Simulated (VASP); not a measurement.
OSZICAR of a VASP run on Mg:

OSZICAR:
```
       N       E                     dE             d eps       ncg     rms           ort
SDA:   1    -0.440402525437E-02   -0.44040E-02    0.00000E+00     5   0.553E-02   0.000E+00
CGA:   2    -0.633414535484E-02   -0.19301E-02   -0.19218E-02     5   0.280E-03   0.563E-04
CGA:   3    -0.646651907395E-02   -0.13237E-03   -0.13326E-03     5   0.201E-04  -0.355E-05
CGA:   4    -0.647488767027E-02   -0.83686E-05   -0.82300E-05     5   0.228E-05   0.800E-06
CGA:   5    -0.647628566922E-02   -0.13980E-05   -0.13629E-05     5   0.420E-06   0.111E-06
CGA:   6    -0.647649321979E-02   -0.20755E-06   -0.20522E-06     5   0.278E-07   0.134E-07
   1 F= -.64764932E-02 E0= -.64764932E-02  d E =-.938442E-15  mag=    -0.0000
```

**Question.** Which electronic solver shows in the log?

**Answer.** It is steepest descent (the opening step of the all-band solvers) and then all-band conjugate gradients (ALGO = All or Conjugate). The INCAR had ALGO = All.

**Question.** How was spin treated?

**Answer.** Collinear spin (ISPIN = 2): the summary line carries one mag value, 0.00 μB in the cell.

**Question.** Can the final energy be trusted as converged?

**Answer.** Self-consistency was reached. It stopped with EDIFF = 1E-6, NELM = 200 (revPBE GGA, plane waves, VASP's PBE PAW potentials (set 64)). The atom is in its closed-shell singlet ground state (3s²).

The cell is a free atom in a box. The total moment is held at zero (NUPDOWN = 0), as fits the filled 3s shell of Mg.
